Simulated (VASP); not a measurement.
# How strain moves the gap of InSe

How do the gap and the pressure of InSe answer to a change of volume or shape? All runs use r2SCAN. Left out of this account: 1 further run (fields: a reference on another mesh). The start is a computed cell from the Materials Project.

Calculated with VASP 6.6.1; r2SCAN; plane waves and PAW (In_d, Se).

## (1) Starting point

Symmetry: P-6m2, No. 187, hexagonal system. The conventional cell has a = 4.047 Å, b = 4.047 Å, c = 18.052 Å, α = 90.00°, β = 90.00°, γ = 120.00°. Nearest to In lie 3 Se at 2.65 Å and 1 In at 2.79 Å. In has 3 Se at 2.65 Å and 1 In at 2.79 Å nearest. Nearest to Se lie 3 In at 2.65 Å. Nearest to Se lie 3 In at 2.65 Å. Farther neighbours and most contacts between anions are not listed.

Coordinates:

```cif
data_structure
_symmetry_space_group_name_H-M 'P-6m2'
_symmetry_Int_Tables_number 187
_cell_length_a 4.0473
_cell_length_b 4.0473
_cell_length_c 18.0521
_cell_angle_alpha 90.000
_cell_angle_beta 90.000
_cell_angle_gamma 120.000
_cell_volume 256.09
loop_
_atom_site_label
_atom_site_type_symbol
_atom_site_symmetry_multiplicity
_atom_site_Wyckoff_symbol
_atom_site_fract_x
_atom_site_fract_y
_atom_site_fract_z
_atom_site_occupancy
In1 In 2 g 0.00000 0.00000 0.57739 1
In2 In 2 h 0.33333 0.66667 0.92261 1
Se1 Se 2 i 0.66667 0.33333 0.85300 1
Se2 Se 2 h 0.33333 0.66667 0.64702 1
```

## (2) Bands, cell as listed

The mesh alone shows little of the dispersion and can miss band extrema, so KPOINTS_OPT adds a path through the symmetry points after the self-consistent cycle. r2SCAN adds the kinetic-energy density, costs more than a GGA and is run with LASPH.

Input file INCAR:

```
SYSTEM = InSe
PREC = Accurate
ENCUT = 400
EDIFF = 1E-06
NELM = 100
ISMEAR = -1
SIGMA = 0.05
LREAL = .FALSE.
ALGO = Normal
METAGGA = R2SCAN
LASPH = .TRUE.
NBANDS = 59
LORBIT = 11
LWAVE = .FALSE.
LCHARG = .FALSE.
KPAR = 8
```

Input file POSCAR:

```
InSe
1.0
    4.0473293151      0.0000000000      0.0000000000
   -2.0236646576      3.5050900044      0.0000000000
    0.0000000000      0.0000000000     18.0520649100
In Se
4 4
Direct
    0.0000000000      0.0000000000      0.5773936800
    0.0000000000      0.0000000000      0.4226063200
    0.3333333300      0.6666666700      0.9226095100
    0.3333333300      0.6666666700      0.0773904900
    0.6666666700      0.3333333300      0.8530000700
    0.6666666700      0.3333333300      0.1469999300
    0.3333333300      0.6666666700      0.6470157200
    0.3333333300      0.6666666700      0.3529842800
```

Input file KPOINTS:

```
Automatic mesh
0
Gamma
7 7 2
0 0 0
```

Input file KPOINTS_OPT:

```
Line mode
12
Line-mode
Reciprocal
  0.00000000   0.00000000   0.00000000 GAMMA
  0.50000000   0.00000000   0.00000000 M

  0.50000000   0.00000000   0.00000000 M
  0.33333333   0.33333333   0.00000000 K

  0.33333333   0.33333333   0.00000000 K
  0.00000000   0.00000000   0.00000000 GAMMA

  0.00000000   0.00000000   0.00000000 GAMMA
  0.00000000   0.00000000   0.50000000 A

  0.00000000   0.00000000   0.50000000 A
  0.50000000   0.00000000   0.50000000 L

  0.50000000   0.00000000   0.50000000 L
  0.33333333   0.33333333   0.50000000 H

  0.33333333   0.33333333   0.50000000 H
  0.00000000   0.00000000   0.50000000 A

  0.50000000   0.00000000   0.50000000 L
  0.50000000   0.00000000   0.00000000 M

  0.33333333   0.33333333   0.00000000 K
  0.33333333   0.33333333   0.50000000 H
```

PAW data sets: In_d and Se (PBE family, release 64).

On the command line:

```
$ mpirun -np 8 vasp_std
```

Log:

```text
[banner, memory and clock lines left out]
running    8 mpi-ranks, on    1 nodes
 distrk:  each k-point on    1 cores,    8 groups
 distr:  one band on    1 cores,    1 groups

 POSCAR found type information on POSCAR InSe
 POSCAR found :  2 types and       8 ions
|                                                                             |
|           W    W    AA    RRRRR   N    N  II  N    N   GGGG   !!!           |
|           W    W   A  A   R    R  NN   N  II  NN   N  G    G  !!!           |
|           W    W  A    A  R    R  N N  N  II  N N  N  G       !!!           |
|           W WW W  AAAAAA  RRRRR   N  N N  II  N  N N  G  GGG   !            |
|           WW  WW  A    A  R   R   N   NN  II  N   NN  G    G                |
|           W    W  A    A  R    R  N    N  II  N    N   GGGG   !!!           |
|                                                                             |
|     For optimal performance we recommend to set                             |
|       NCORE = 2 up to number-of-cores-per-socket                            |
|     NCORE specifies how many cores store one orbital (NPAR=cpu/NCORE).      |
|     This setting can greatly improve the performance of VASP for DFT.       |
|     The default, NCORE=1 might be grossly inefficient on modern             |
|     multi-core architectures or massively parallel machines. Do your        |
|     Unfortunately you need to use the default for GW and RPA                |
|     calculations (for HF NCORE is supported but not extensively tested      |
|     yet).                                                                   |
|                                                                             |

|                                                                             |
|               ----> ADVICE to this user running VASP <----                  |
|                                                                             |
|     You enforced a specific xc type in the INCAR file but a different       |
|     [... a line on the potential file left out ...]
|     I HOPE YOU KNOW WHAT YOU ARE DOING!                                     |
|                                                                             |

 LDA part: xc-table for (None), standard interpolation
 POSCAR, INCAR and KPOINTS ok, starting setup
 FFT: planning ... GRIDC
 FFT: planning ... GRID_SOFT
 FFT: planning ... GRID
 WAVECAR not read
 entering main loop
       N       E                     dE             d eps       ncg     rms          rms(c)
DAV:   1     0.586139889928E+03    0.58614E+03   -0.28718E+04  1888   0.120E+03
DAV:   2    -0.565593171467E+02   -0.64270E+03   -0.60757E+03  1896   0.342E+02
DAV:   3    -0.160560401916E+03   -0.10400E+03   -0.10027E+03  2185   0.155E+02
DAV:   4    -0.167388522616E+03   -0.68281E+01   -0.67613E+01  2328   0.406E+01
DAV:   5    -0.167651253694E+03   -0.26273E+00   -0.26256E+00  2560   0.780E+00    0.126E+01
DAV:   6    -0.152843923436E+03    0.14807E+02   -0.58424E+00  2493   0.323E+01    0.681E+00
DAV:   7    -0.152908734365E+03   -0.64811E-01   -0.15072E+00  2288   0.515E+00    0.315E+00
DAV:   8    -0.152940178234E+03   -0.31444E-01   -0.78475E-02  2552   0.190E+00    0.843E-01
DAV:   9    -0.152938193294E+03    0.19849E-02   -0.20582E-02  2424   0.835E-01    0.372E-01
DAV:  10    -0.152939100958E+03   -0.90766E-03   -0.26669E-03  2504   0.276E-01    0.316E-01
DAV:  11    -0.152939453836E+03   -0.35288E-03   -0.50213E-04  2512   0.986E-02    0.198E-01
DAV:  12    -0.152939392950E+03    0.60885E-04   -0.23989E-04  1992   0.101E-01    0.143E-01
DAV:  13    -0.152939394258E+03   -0.13073E-05   -0.55510E-05  2656   0.298E-02    0.388E-02
DAV:  14    -0.152939394768E+03   -0.50994E-06   -0.33079E-06  2152   0.879E-03
   1 F= -.15293939E+03 E0= -.15293939E+03  d E =-.458371E-06
 Start KPOINTS_OPT (optional k-point list driver)
k-point batch [1-16\108]
       N       E                     dE             ncg
DAV:   1     0.314457579491E+04   -0.15705E+05     1888
DAV:   2    -0.711180719317E+04   -0.10256E+05     1896
DAV:   3    -0.882487025244E+04   -0.17131E+04     2199
DAV:   4    -0.893578996585E+04   -0.11092E+03     2208
DAV:   5    -0.893987216443E+04   -0.40822E+01     2744
DAV:   6    -0.894001169375E+04   -0.13953E+00     3037
DAV:   7    -0.894001535223E+04   -0.36585E-02     3016
DAV:   8    -0.894001546307E+04   -0.11084E-03     2928
DAV:   9    -0.894001546911E+04   -0.60362E-05     2176
DAV:  10    -0.894001546950E+04   -0.39112E-06     1416
[...]
k-point batch [97-108\108]
       N       E                     dE             ncg
DAV:   1     0.984312766581E+04   -0.24189E+05     1416
DAV:   2     0.224242378310E+04   -0.76007E+04     1424
DAV:   3     0.102858753099E+04   -0.12138E+04     1610
DAV:   4     0.955186352064E+03   -0.73401E+02     1816
DAV:   5     0.952248095137E+03   -0.29383E+01     1992
DAV:   6     0.952098369249E+03   -0.14973E+00     2445
DAV:   7     0.952096838161E+03   -0.15311E-02     2232
DAV:   8     0.952096768966E+03   -0.69194E-04     2248
DAV:   9     0.952096766322E+03   -0.26443E-05     1464
DAV:  10     0.952096766064E+03   -0.25774E-06     1160
```

Elapsed: 9.5 min, on 8 MPI ranks of Intel Xeon Platinum 8488C (Sapphire Rapids), shared host; peak memory 4.1 GiB.

The logs omit lines about the potential files and the build; timing stands in the text.

OUTCAR, selected parts (step 2):

```text
ion  position               nearest neighbor table
   1  0.000  0.000  0.577-   7 2.65   7 2.65   7 2.65   2 2.79
   2  0.000  0.000  0.423-   8 2.65   8 2.65   8 2.65   1 2.79
   3  0.333  0.667  0.923-   5 2.65   5 2.65   5 2.65   4 2.79
   4  0.333  0.667  0.077-   6 2.65   6 2.65   6 2.65   3 2.79
   5  0.667  0.333  0.853-   3 2.65   3 2.65   3 2.65
   6  0.667  0.333  0.147-   4 2.65   4 2.65   4 2.65
   7  0.333  0.667  0.647-   1 2.65   1 2.65   1 2.65
   8  0.333  0.667  0.353-   2 2.65   2 2.65   2 2.65

  LATTYP: Found a hexagonal cell.
 ALAT       =     4.0473293151
 C/A-ratio  =     4.4602411874

 Subroutine GETGRP returns: Found 12 space group operations
 (whereof 12 operations were pure point group operations)

The static configuration has the point symmetry D_3h.

 Found     16 irreducible k-points:

   k-points           NKPTS =     16   k-points in BZ     NKDIM =     16   number of bands    NBANDS=     59

   dimension x,y,z NGX =    28 NGY =   28 NGZ =  120
   dimension x,y,z NGXF=    56 NGYF=   56 NGZF=  240

   ENCUT  =  400.0 eV  29.40 Ry    5.42 a.u.   6.60  6.60 29.44*2*pi/ulx,y,z

   NELECT =      76.0000    total number of electrons

 k-points in reciprocal lattice and weights: Automatic mesh
   0.00000000  0.00000000  0.00000000       0.010
   0.14285714 -0.00000000  0.00000000       0.061
   0.28571429  0.00000000  0.00000000       0.061
   0.42857143  0.00000000  0.00000000       0.061
   0.14285714  0.14285714  0.00000000       0.061
   0.28571429  0.14285714  0.00000000       0.122
   0.42857143  0.14285714  0.00000000       0.061
   0.28571429  0.28571429  0.00000000       0.061
   0.00000000  0.00000000  0.50000000       0.010
[...]
0.42857143  0.14285714  0.50000000       0.061
   0.28571429  0.28571429  0.50000000       0.061

 average (electrostatic) potential at core
       1-103.6544       2-103.6544       3-103.6502       4-103.6502       5 -59.2980
       6 -59.2980       7 -59.3029       8 -59.3029

 E-fermi :   3.3587

 k-point     1 :       0.0000    0.0000    0.0000
  band No.  band energies     occupation
    ...
     34       1.7213      2.00000
     35       1.7705      2.00000
     36       1.7705      2.00000
     37       1.8436      2.00000
     38       2.7757      1.99998
     39       3.9061      0.00004
     40       4.6513      0.00000
     41       5.4891      0.00000
     42       5.5320      0.00000
     43       7.5984      0.00000
    ...

 k-point     2 :       0.1429   -0.0000    0.0000
  band No.  band energies     occupation
    ...
     34       1.4585      2.00000
     35       1.5017      2.00000
     36       1.5682      2.00000
     37       2.0677      2.00000
     38       2.6873      2.00000
     39       4.8310      0.00000
     40       5.2522      0.00000
     41       6.1449      0.00000
     42       6.2155      0.00000
     43       6.9293      0.00000
    ...

 k-point     3 :       0.2857    0.0000    0.0000
  band No.  band energies     occupation
    ...
     34       1.0031      2.00000
     35       1.0778      2.00000
     36       1.1615      2.00000
     37       2.0306      2.00000
     38       2.2448      2.00000
     39       5.1417      0.00000
     40       5.2839      0.00000
     41       5.4486      0.00000
     42       5.4778      0.00000
     43       7.4120      0.00000
    ...

  Total       -0.2365834     -0.2365834     -0.1342968      0.0000000      0.0000000      0.0000000
  in kB       -1.4801313     -1.4801313     -0.8401983      0.0000000      0.0000000      0.0000000
  external PRESSURE =      -1.2668203 kB  Pullay stress =       0.0000000 kB

  energy-cutoff  :      400.00
  volume of cell :      256.09
      direct lattice vectors                 reciprocal lattice vectors
     4.047329315  0.000000000  0.000000000     0.247076510  0.142649689  0.000000000
    -2.023664658  3.505090004  0.000000000     0.000000000  0.285299379  0.000000000
     0.000000000  0.000000000 18.052064910     0.000000000  0.000000000  0.055395325

 POSITION                                       TOTAL-FORCE (eV/Angst)
 -----------------------------------------------------------------------------------
      0.00000      0.00000     10.42315        -0.000000     -0.000000      0.018468
      0.00000      0.00000      7.62892        -0.000000     -0.000000     -0.018468
     -0.00000      2.33673     16.65501        -0.000000     -0.000000     -0.017595
     -0.00000      2.33673      1.39706        -0.000000     -0.000000      0.017595
      2.02366      1.16836     15.39841         0.000000      0.000000     -0.043760
      2.02366      1.16836      2.65365         0.000000      0.000000      0.043760
     -0.00000      2.33673     11.67997        -0.000000     -0.000000      0.042891
     -0.00000      2.33673      6.37210         0.000000      0.000000     -0.042891
 -----------------------------------------------------------------------------------
    total drift:                                0.000019     -0.000011      0.000000

  FREE ENERGIE OF THE ION-ELECTRON SYSTEM (eV)
  ---------------------------------------------------
  free  energy   TOTEN  =      -152.9393947676 eV

  energy  without entropy=     -152.9393943092  energy(sigma->0) =     -152.93939454

 total charge
# of ion       s       p       d       tot
------------------------------------------
    1        0.848   0.689   9.884  11.421
    2        0.848   0.689   9.884  11.421
    3        0.847   0.689   9.884  11.421
    4        0.847   0.689   9.884  11.421
    5        1.465   2.387   0.022   3.873
    6        1.465   2.387   0.022   3.873
    7        1.465   2.387   0.022   3.873
    8        1.465   2.387   0.022   3.873
--------------------------------------------------
tot          9.249  12.304  39.623  61.176

[... 3 further parts left out ...]
```

Spin-orbit coupling is off here; with elements this heavy it splits and shifts levels by tenths of an eV or more. The PAW data sets were made with PBE, which is usual practice but a small mismatch for other functionals.

Numbers from this step:

```
SCF cycles                        : 14
electrons                         : 76
bands                             : 59
irreducible k-points              : 16
symmetry operations               : 12
free energy (TOTEN)               : -152.9394 eV
Fermi energy                      : 3.359 eV
pressure                          : -0.1267 GPa
metallic                          : no
least gap on mesh and path        : 1.130 eV
least direct gap on mesh and path : 1.130 eV
valence top at k                  : 0, 0, 0
conduction bottom at k            : 0, 0, 0
least direct gap at k             : 0, 0, 0
```

The electronic bands at the labelled points (eV, zero at the valence-band top; v1 is the highest filled band, c1 the lowest empty one):

```
          point     v4     v3     v2     v1    c1    c2    c3    c4
              Γ  -1.01  -1.01  -0.93   0.00  1.13  1.88  2.71  2.76
0.45 of the way  -1.52  -1.45  -0.68  -0.29  2.50  2.70  2.78  3.03
              M  -1.98  -1.94  -1.48  -1.35  1.98  2.08  2.20  2.30
0.55 of the way  -2.01  -1.79  -1.45  -1.43  2.44  2.49  2.72  2.86
              K  -1.84  -1.82  -1.59  -1.56  2.36  2.36  3.01  3.06
0.45 of the way  -2.14  -1.86  -0.73  -0.61  2.90  2.99  3.02  3.11
              Γ  -1.01  -1.01  -0.93   0.00  1.13  1.88  2.71  2.76
0.45 of the way  -1.01  -1.01  -0.83  -0.15  1.26  1.80  2.72  2.75
              A  -1.02  -1.02  -0.52  -0.51  1.55  1.57  2.74  2.75
0.45 of the way  -1.48  -1.47  -0.46  -0.46  2.55  2.56  2.95  2.95
              L  -1.98  -1.98  -1.42  -1.37  1.93  1.99  2.26  2.39
0.55 of the way  -1.92  -1.89  -1.42  -1.41  2.41  2.47  2.76  2.86
              H  -1.92  -1.83  -1.59  -1.51  2.32  2.37  3.01  3.07
0.55 of the way  -1.84  -1.83  -0.51  -0.51  2.85  2.86  3.25  3.26
              A  -1.02  -1.02  -0.52  -0.51  1.55  1.57  2.74  2.75
      jump to L  -1.98  -1.98  -1.42  -1.37  1.93  1.99  2.26  2.39
0.45 of the way  -2.01  -1.95  -1.45  -1.36  1.93  2.07  2.19  2.37
              M  -1.98  -1.94  -1.48  -1.35  1.98  2.08  2.20  2.30
      jump to K  -1.84  -1.82  -1.59  -1.56  2.36  2.36  3.01  3.06
0.45 of the way  -1.88  -1.82  -1.59  -1.53  2.34  2.36  3.04  3.04
              H  -1.92  -1.83  -1.59  -1.51  2.32  2.37  3.01  3.07
```

Of the projections kept (In, Se), the largest for each band there; the rest of the weight can lie on other orbitals:

```
point       v4       v3       v2       v1       c1       c2       c3       c4
    Γ  Se 0.86  Se 0.86  Se 0.72  Se 0.76  In 0.52  Se 0.57  In 0.72  In 0.70
    M  Se 0.81  Se 0.79  In 0.50  Se 0.51  In 0.52  In 0.64  Se 0.52  In 0.61
    K  Se 0.86  Se 0.86  In 0.65  In 0.63  In 0.54  In 0.54  In 0.63  In 0.62
    Γ  Se 0.86  Se 0.86  Se 0.72  Se 0.76  In 0.52  Se 0.57  In 0.72  In 0.70
    A  Se 0.86  Se 0.86  Se 0.72  Se 0.72  Se 0.54  Se 0.55  In 0.71  In 0.71
    L  Se 0.79  Se 0.79  In 0.50  Se 0.53  In 0.60  In 0.56  In 0.60  In 0.56
```

The gap is 1.13 eV, direct at Γ.

[end of part 1 of 5]

[Lines on the potential files, build, host, timing and source positions are cut from VASP's logs without a mark.]

[Logs are printed without paths, hosts, clocks, repeated set-up lines and the standing remarks that a program may print on its own settings, such as how far it seeks lower states.]

[Hosts, paths, dates, database ids (printed as entryN), source tags and the programs' standing remarks are cut or masked in the printed files.]

[A measured line is paired with the nearest computed mode of its activity, which favours agreement.]

[In band tables of VASP the shares of atoms and orbitals are scaled to a sum of 1 inside the atoms' spheres.]
